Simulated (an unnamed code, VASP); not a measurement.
# SiTe2 in two plane-wave programs

Aim: how closely do two programs agree when they are given the same cell, functional and k mesh? The cell is taken from a series of runs on this material, whose earlier steps may have relaxed, scaled, displaced or heated it; both programs get it as it stands.

Main program and level: unnamed code; plane waves, with VASP 6.6.1 beside it; PBEsol.

### 1. The structure

The cell holds 3 atoms: 1 Si and 2 Te. Its edges and angles: a = 3.665 Å, b = 3.665 Å, c = 30.424 Å, α = 90.0°, β = 90.0°, γ = 120.0°. Vacuum lies along c.

As a file:

```xyz
3
Lattice="3.6648 0.0000 0.0000 -1.8324 3.1738 0.0000 0.0000 0.0000 30.4240" Properties=species:S:1:pos:R:3
Si    0.0000    0.0000   10.0000
Te    0.0000    2.1159   11.6351
Te    1.8324    1.0579    8.3649
```

### 2. VASP: zone-centre phonons, PBEsol

Second derivatives magnify differences that forces hide, and they need a tight electronic threshold.

Lines of VASP's logs that name or quote its potential files are left out.

File INCAR:

```
SYSTEM = SiTe2
PREC = Accurate
ENCUT = 500
EDIFF = 1E-08
NELM = 120
ISMEAR = 1
SIGMA = 0.2
LREAL = .FALSE.
ALGO = Normal
GGA = PS
NBANDS = 14
LORBIT = 11
LWAVE = .FALSE.
LCHARG = .FALSE.
ISIF = 2
IBRION = 8
LASPH = .TRUE.
GGA_COMPAT = .FALSE.
NELMDL = -8
KPAR = 2
```

File POSCAR:

```
SiTe2
1.0
    3.6648137726      0.0000000000      0.0000000000
   -1.8324068863      3.1738218272      0.0000000000
    0.0000000000      0.0000000000     30.4240000000
Si Te
1 2
Direct
    0.0000000000      0.0000000000      0.3286878780
    0.3333333333      0.6666666667      0.3824302711
    0.6666666667      0.3333333333      0.2749454849
```

File KPOINTS:

```
Automatic mesh
0
Gamma
15 15 1
0 0 0
```

PAW data sets: Si and Te (PBE family, release 64).

Started as:

```bash
> mpirun -np 2 vasp_std
```

Numbers of over 12 decimals in the logs are rounded to 6 here.

The program printed:

```text
[banner, memory and clock lines left out]
running    2 mpi-ranks, on    1 nodes
 distrk:  each k-point on    1 cores,    2 groups
 distr:  one band on    1 cores,    1 groups

 POSCAR found type information on POSCAR SiTe
 POSCAR found :  2 types and       3 ions
|                                                                             |
|               ----> ADVICE to this user running VASP <----                  |
|                                                                             |
|     You enforced a specific xc type in the INCAR file but a different       |
|     [... a line on the potential file left out ...]
|     I HOPE YOU KNOW WHAT YOU ARE DOING!                                     |
|                                                                             |

 LDA part: xc-table for (Slater+PW92), standard interpolation
 POSCAR, INCAR and KPOINTS ok, starting setup
 FFT: planning ... GRIDC
 FFT: planning ... GRID_SOFT
 FFT: planning ... GRID
 WAVECAR not read
 entering main loop
       N       E                     dE             d eps       ncg     rms          rms(c)
DAV:   1     0.105536021271E+03    0.10554E+03   -0.42335E+03   756   0.731E+02
DAV:   2    -0.240676310740E+01   -0.10794E+03   -0.10052E+03  1292   0.124E+02
DAV:   3    -0.124739505741E+02   -0.10067E+02   -0.99599E+01  1028   0.487E+01
DAV:   4    -0.127700103546E+02   -0.29606E+00   -0.29512E+00  1026   0.103E+01
DAV:   5    -0.127812682042E+02   -0.11258E-01   -0.11256E-01  1262   0.212E+00
DAV:   6    -0.127813771197E+02   -0.10892E-03   -0.10892E-03  1128   0.177E-01
DAV:   7    -0.127813819102E+02   -0.47906E-05   -0.47904E-05  1234   0.327E-02
DAV:   8    -0.127813820476E+02   -0.13739E-06   -0.13786E-06  1134   0.397E-03    0.103E+01
DAV:   9    -0.126626225780E+02    0.11876E+00   -0.11623E-01   978   0.231E+00    0.556E+00
DAV:  10    -0.126296217291E+02    0.33001E-01   -0.76598E-02  1008   0.158E+00    0.598E-01
DAV:  11    -0.126288168672E+02    0.80486E-03   -0.89980E-03   996   0.601E-01    0.320E-01
DAV:  12    -0.126286663775E+02    0.15049E-03   -0.98058E-04  1186   0.184E-01    0.165E-01
DAV:  13    -0.126283076732E+02    0.35870E-03   -0.64994E-04   990   0.138E-01    0.129E-01
DAV:  14    -0.126284467514E+02   -0.13908E-03   -0.70464E-05   960   0.566E-02    0.297E-02
[...]
DAV:  22    -0.126289343862E+02   -0.47183E-05   -0.11820E-07   960   0.105E-03    0.524E-04
DAV:  23    -0.126289369775E+02   -0.25913E-05   -0.34938E-08   984   0.557E-04    0.443E-04
DAV:  24    -0.126289386037E+02   -0.16262E-05   -0.25831E-08   890   0.435E-04    0.370E-04
DAV:  25    -0.126289390111E+02   -0.40738E-06   -0.14974E-09   810   0.212E-04    0.108E-04
DAV:  26    -0.126289392892E+02   -0.27814E-06   -0.19290E-09   708   0.159E-04    0.155E-04
DAV:  27    -0.126289393251E+02   -0.35909E-07    0.40988E-10   810   0.604E-05    0.104E-04
DAV:  28    -0.126289393462E+02   -0.21136E-07    0.60585E-10   672   0.453E-05    0.305E-05
DAV:  29    -0.126289393513E+02   -0.50991E-08    0.65837E-10   756   0.206E-05
   1 F= -.12628939E+02 E0= -.12628505E+02  d E =-.130310E-02
 Linear response reoptimize wavefunctions to high precision
DAV:   1    -0.126289393525E+02   -0.11771E-08    0.70061E-10   708   0.113E-05
DAV:   2    -0.126289393525E+02   -0.36380E-11    0.69851E-10   792   0.582E-06
 Linear response DOF=           4
 Linear response progress:
  Degree of freedom:   1/  4
       N       E                     dE             d eps       ncg     rms          rms(c)
RMM:   1    -0.187907567722E-01   -0.18791E-01    0.11448E-02  4356   0.839E-01
RMM:   2    -0.164504654401E-01    0.23403E-02   -0.13646E-03  2900   0.209E-01    0.992E-02
RMM:   3    -0.164867665449E-01   -0.36301E-04   -0.77035E-05  2891   0.528E-02    0.555E-02
RMM:   4    -0.165744767831E-01   -0.87710E-04   -0.36995E-05  2925   0.308E-02    0.560E-03
RMM:   5    -0.165631900736E-01    0.11287E-04   -0.16694E-06  3060   0.798E-03    0.235E-03
RMM:   6    -0.165548563313E-01    0.83337E-05   -0.19146E-07  3178   0.231E-03    0.951E-04
RMM:   7    -0.165554953479E-01   -0.63902E-06   -0.17045E-08  3063   0.783E-04    0.252E-04
RMM:   8    -0.165561563977E-01   -0.66105E-06   -0.93356E-09  3287   0.224E-04    0.606E-05
RMM:   9    -0.165562056637E-01   -0.49266E-07   -0.58345E-09  3102   0.111E-04    0.432E-05
RMM:  10    -0.165562238738E-01   -0.18210E-07    0.15182E-10  3403   0.376E-05    0.497E-06
RMM:  11    -0.165562271558E-01   -0.32820E-08    0.78739E-10  3224   0.198E-05    0.318E-06
 first order change of Fermi-energy  -0.16901E-03
 force on displaced ion       1 direction 1 :  -4.340   0.000   0.000
 Linear response progress:
  Degree of freedom:   2/  4
       N       E                     dE             d eps       ncg     rms          rms(c)
RMM:   1    -0.358657836755E-01   -0.35866E-01    0.45927E-02  1952   0.101E+00
RMM:   2    -0.315482118443E-01    0.43176E-02   -0.27009E-03  1227   0.311E-01    0.173E-01
RMM:   3    -0.315432145079E-01    0.49973E-05   -0.14801E-04  1326   0.773E-02    0.819E-02
RMM:   4    -0.315527695791E-01   -0.95551E-05   -0.46818E-05  1270   0.342E-02    0.248E-02
RMM:   5    -0.315568920409E-01   -0.41225E-05   -0.57442E-06  1354   0.112E-02    0.972E-03
RMM:   6    -0.315674266923E-01   -0.10535E-04   -0.96386E-07  1330   0.583E-03    0.352E-03
RMM:   7    -0.315654637191E-01    0.19630E-05   -0.17111E-07  1368   0.200E-03    0.440E-04
RMM:   8    -0.315656989730E-01   -0.23525E-06   -0.73142E-09  1400   0.525E-04    0.332E-04
RMM:   9    -0.315663003381E-01   -0.60137E-06   -0.67254E-09  1397   0.522E-04    0.127E-04
RMM:  10    -0.315662987619E-01    0.15762E-08    0.62216E-08  1414   0.134E-04    0.583E-05
 first order change of Fermi-energy   0.32140E-03
 force on displaced ion       1 direction 3 :   0.000  -0.000  -8.667
 Linear response progress:
  Degree of freedom:   3/  4
       N       E                     dE             d eps       ncg     rms          rms(c)
RMM:   1    -0.402354732718E-01   -0.40235E-01    0.29865E-02  7617   0.104E+00
RMM:   2    -0.396720007991E-01    0.56347E-03   -0.20083E-03  5163   0.277E-01    0.696E-02
RMM:   3    -0.397344000705E-01   -0.62399E-04   -0.12104E-04  5132   0.662E-02    0.502E-02
RMM:   4    -0.398055188222E-01   -0.71119E-04   -0.19187E-05  5317   0.262E-02    0.140E-02
RMM:   5    -0.398311421294E-01   -0.25623E-04   -0.15989E-06  5509   0.842E-03    0.328E-03
RMM:   6    -0.398267107420E-01    0.44314E-05   -0.17856E-07  5576   0.250E-03    0.563E-04
RMM:   7    -0.398256405641E-01    0.10702E-05   -0.62056E-08  5839   0.716E-04    0.254E-04
RMM:   8    -0.398258573421E-01   -0.21678E-06   -0.21978E-08  5783   0.275E-04    0.909E-05
RMM:   9    -0.398261214326E-01   -0.26409E-06    0.35048E-08  5853   0.130E-04    0.247E-05
RMM:  10    -0.398260864874E-01    0.34945E-07    0.33259E-08  5919   0.535E-05    0.729E-06
RMM:  11    -0.398260944487E-01   -0.79614E-08   -0.89847E-09  5916   0.235E-05    0.466E-06
 first order change of Fermi-energy  -0.56761E-05
 force on displaced ion       2 direction 1 :  -2.812   0.004   0.004
 Linear response progress:
  Degree of freedom:   4/  4
       N       E                     dE             d eps       ncg     rms          rms(c)
RMM:   1    -0.836599856161E-01   -0.83660E-01    0.46505E-02  1803   0.113E+00
RMM:   2    -0.819478611577E-01    0.17121E-02   -0.28918E-03  1252   0.326E-01    0.105E-01
RMM:   3    -0.818762431917E-01    0.71618E-04   -0.22385E-04  1300   0.846E-02    0.760E-02
RMM:   4    -0.818321726635E-01    0.44071E-04   -0.51567E-05  1299   0.344E-02    0.366E-02
RMM:   5    -0.818210082065E-01    0.11164E-04   -0.16841E-05  1318   0.199E-02    0.121E-02
RMM:   6    -0.818194545089E-01    0.15537E-05   -0.12661E-06  1318   0.616E-03    0.824E-03
RMM:   7    -0.818215021487E-01   -0.20476E-05   -0.38739E-07  1381   0.278E-03    0.143E-03
RMM:   8    -0.818224646069E-01   -0.96246E-06   -0.23245E-08  1360   0.919E-04    0.119E-03
RMM:   9    -0.818252833900E-01   -0.28188E-05   -0.62220E-08  1378   0.870E-04    0.427E-04
RMM:  10    -0.818262777902E-01   -0.99440E-06   -0.93615E-09  1432   0.340E-04    0.224E-04
RMM:  11    -0.818287499344E-01   -0.24721E-05   -0.73540E-08  1396   0.685E-04    0.235E-04
RMM:  12    -0.818287871936E-01   -0.37259E-07    0.50931E-09  1461   0.145E-04    0.158E-04
RMM:  13    -0.818291115188E-01   -0.32433E-06   -0.63043E-08  1478   0.289E-04    0.290E-05
RMM:  14    -0.818292284342E-01   -0.11692E-06   -0.61753E-08  1500   0.107E-04    0.512E-05
RMM:  15    -0.818292196345E-01    0.87997E-08   -0.39403E-09  1480   0.106E-04    0.301E-05
 first order change of Fermi-energy   0.93024E+00
 force on displaced ion       2 direction 3 :  -0.000  -0.000  -7.451
 Linear response finished
```

From OUTCAR (step 2):

```text
ion  position               nearest neighbor table
   1  0.000  0.000  0.329-   3 2.67   2 2.67   3 2.67   2 2.67   3 2.67   2 2.67
   2  0.333  0.667  0.382-   1 2.67   1 2.67   1 2.67
   3  0.667  0.333  0.275-   1 2.67   1 2.67   1 2.67

  LATTYP: Found a hexagonal cell.
 ALAT       =     3.6648137726
 C/A-ratio  =     8.3016496575

 Subroutine GETGRP returns: Found 12 space group operations
 (whereof  6 operations were pure point group operations)

The static configuration has the point symmetry C_3v.
 The point group associated with its full space group is D_3d.

 Found     27 irreducible k-points:

   k-points           NKPTS =     27   k-points in BZ     NKDIM =     27   number of bands    NBANDS=     14

   dimension x,y,z NGX =    28 NGY =   28 NGZ =  224
   dimension x,y,z NGXF=    56 NGYF=   56 NGZF=  448

   ENCUT  =  500.0 eV  36.75 Ry    6.06 a.u.   6.68  6.68 55.47*2*pi/ulx,y,z

   NELECT =      16.0000    total number of electrons

 k-points in reciprocal lattice and weights: Automatic mesh
   0.00000000  0.00000000  0.00000000       0.004
   0.06666667 -0.00000000  0.00000000       0.027
   0.13333333 -0.00000000  0.00000000       0.027
   0.20000000 -0.00000000  0.00000000       0.027
   0.26666667 -0.00000000  0.00000000       0.027
   0.33333333 -0.00000000  0.00000000       0.027
   0.40000000 -0.00000000  0.00000000       0.027
   0.46666667 -0.00000000  0.00000000       0.027
   0.06666667  0.06666667  0.00000000       0.027
[...]
0.33333333  0.26666667  0.00000000       0.053
   0.33333333  0.33333333  0.00000000       0.009

 average (electrostatic) potential at core
       1 -91.9282       2 -96.2670       3 -96.2670

  Total        1.6474827      1.6474827      0.1204062     -0.0000000      0.0000000      0.0000000
  in kB        7.4590013      7.4590013      0.5451406     -0.0000000      0.0000000      0.0000000
  external PRESSURE =       5.1543811 kB  Pullay stress =       0.0000000 kB

  energy-cutoff  :      500.00
  volume of cell :      353.88
      direct lattice vectors                 reciprocal lattice vectors
     3.664813773  0.000000000  0.000000000     0.272865161  0.157538774  0.000000000
    -1.832406886  3.173821827  0.000000000     0.000000000  0.315077548  0.000000000
     0.000000000  0.000000000 30.424000000     0.000000000  0.000000000  0.032868788

 POSITION                                       TOTAL-FORCE (eV/Angst)
 -----------------------------------------------------------------------------------
      0.00000      0.00000     10.00000        -0.000000      0.000000      0.000000
     -0.00000      2.11588     11.63506        -0.000000      0.000000      0.037987
      1.83241      1.05794      8.36494         0.000000     -0.000000     -0.037987
 -----------------------------------------------------------------------------------
    total drift:                                0.000000     -0.000000      0.000003

 Eigenvectors and eigenvalues of the dynamical matrix
 ----------------------------------------------------

   1 f  =    9.150205 THz    57.492431 2PiTHz  305.217972 cm-1    37.842189 meV
             X         Y         Z           dx          dy          dz
      0.000000  0.000000 10.000000     0.000000    0.000000    0.949116
     -0.000000  2.115881 11.635059    -0.000000   -0.000000   -0.222686
      1.832407  1.057941  8.364941    -0.000000   -0.000000   -0.222686

   2 f  =    6.476411 THz    40.692489 2PiTHz  216.029808 cm-1    26.784271 meV
             X         Y         Z           dx          dy          dz
      0.000000  0.000000 10.000000     0.948874   -0.000015    0.000000
     -0.000000  2.115881 11.635059    -0.223201    0.000004   -0.000000
      1.832407  1.057941  8.364941    -0.223201    0.000004    0.000000

   3 f  =    6.476411 THz    40.692489 2PiTHz  216.029808 cm-1    26.784271 meV
             X         Y         Z           dx          dy          dz
      0.000000  0.000000 10.000000    -0.000015   -0.948874    0.000000
     -0.000000  2.115881 11.635059     0.000004    0.223201   -0.000000
      1.832407  1.057941  8.364941     0.000004    0.223201   -0.000000

   4 f  =    4.498796 THz    28.266768 2PiTHz  150.063677 cm-1    18.605516 meV
             X         Y         Z           dx          dy          dz
      0.000000  0.000000 10.000000    -0.000000   -0.000000    0.000000
     -0.000000  2.115881 11.635059     0.000000    0.000000   -0.707107
      1.832407  1.057941  8.364941    -0.000000   -0.000000    0.707107

   5 f  =    2.567817 THz    16.134068 2PiTHz   85.653145 cm-1    10.619632 meV
             X         Y         Z           dx          dy          dz
      0.000000  0.000000 10.000000    -0.000000   -0.000000    0.000000
     -0.000000  2.115881 11.635059     0.707107   -0.000172   -0.000000
      1.832407  1.057941  8.364941    -0.707107    0.000172   -0.000000

   6 f  =    2.567817 THz    16.134068 2PiTHz   85.653145 cm-1    10.619632 meV
             X         Y         Z           dx          dy          dz
      0.000000  0.000000 10.000000    -0.000000    0.000000   -0.000000
     -0.000000  2.115881 11.635059    -0.000172   -0.707107   -0.000000
      1.832407  1.057941  8.364941     0.000172    0.707107    0.000000

   7 f/i=    0.000582 THz     0.003658 2PiTHz    0.019419 cm-1     0.002408 meV
             X         Y         Z           dx          dy          dz
      0.000000  0.000000 10.000000     0.000000    0.000000    0.314926
     -0.000000  2.115881 11.635059     0.000000    0.000000    0.671126
      1.832407  1.057941  8.364941     0.000000    0.000000    0.671126

   8 f/i=    0.005382 THz     0.033815 2PiTHz    0.179520 cm-1     0.022258 meV
             X         Y         Z           dx          dy          dz
      0.000000  0.000000 10.000000     0.250686    0.191818   -0.000000
     -0.000000  2.115881 11.635059     0.532858    0.407730   -0.000000
      1.832407  1.057941  8.364941     0.532858    0.407730   -0.000000

   9 f/i=    0.005382 THz     0.033815 2PiTHz    0.179520 cm-1     0.022258 meV
             X         Y         Z           dx          dy          dz
      0.000000  0.000000 10.000000    -0.191818    0.250686    0.000000
     -0.000000  2.115881 11.635059    -0.407730    0.532858    0.000000
      1.832407  1.057941  8.364941    -0.407730    0.532858    0.000000

 ELASTIC MODULI CONTR FROM IONIC RELAXATION (kBar)
 Direction    XX          YY          ZZ          XY          YZ          ZX
 --------------------------------------------------------------------------------
 XX         -37.3348     -7.9649    -75.9328     -0.0000     24.0639      0.0000
 YY          -7.9649    -37.3348    -75.9328     -0.0000    -24.0639      0.0000
 ZZ         -75.9328    -75.9328   -254.5618     -0.0000     -0.0000      0.0000
 XY          -0.0000     -0.0000     -0.0000    -14.6850     -0.0000     38.4936
 YZ          24.0639    -24.0639     -0.0000     -0.0000    -39.4329      0.0000
 ZX           0.0000      0.0000      0.0000     38.4936      0.0000   -100.9030
 --------------------------------------------------------------------------------
```

[end of part 1 of 2]

[Lines on the potential files, build, host, timing and source positions are cut from VASP's logs without a mark.]

[Logs are printed without paths, hosts, clocks, repeated set-up lines and the standing remarks that a program may print on its own settings, such as how far it seeks lower states.]

[Hosts, paths, dates, database ids (printed as entryN), source tags and the programs' standing remarks are cut or masked in the printed files.]

[VASP runs that did not converge can be left out without a line of their own.]
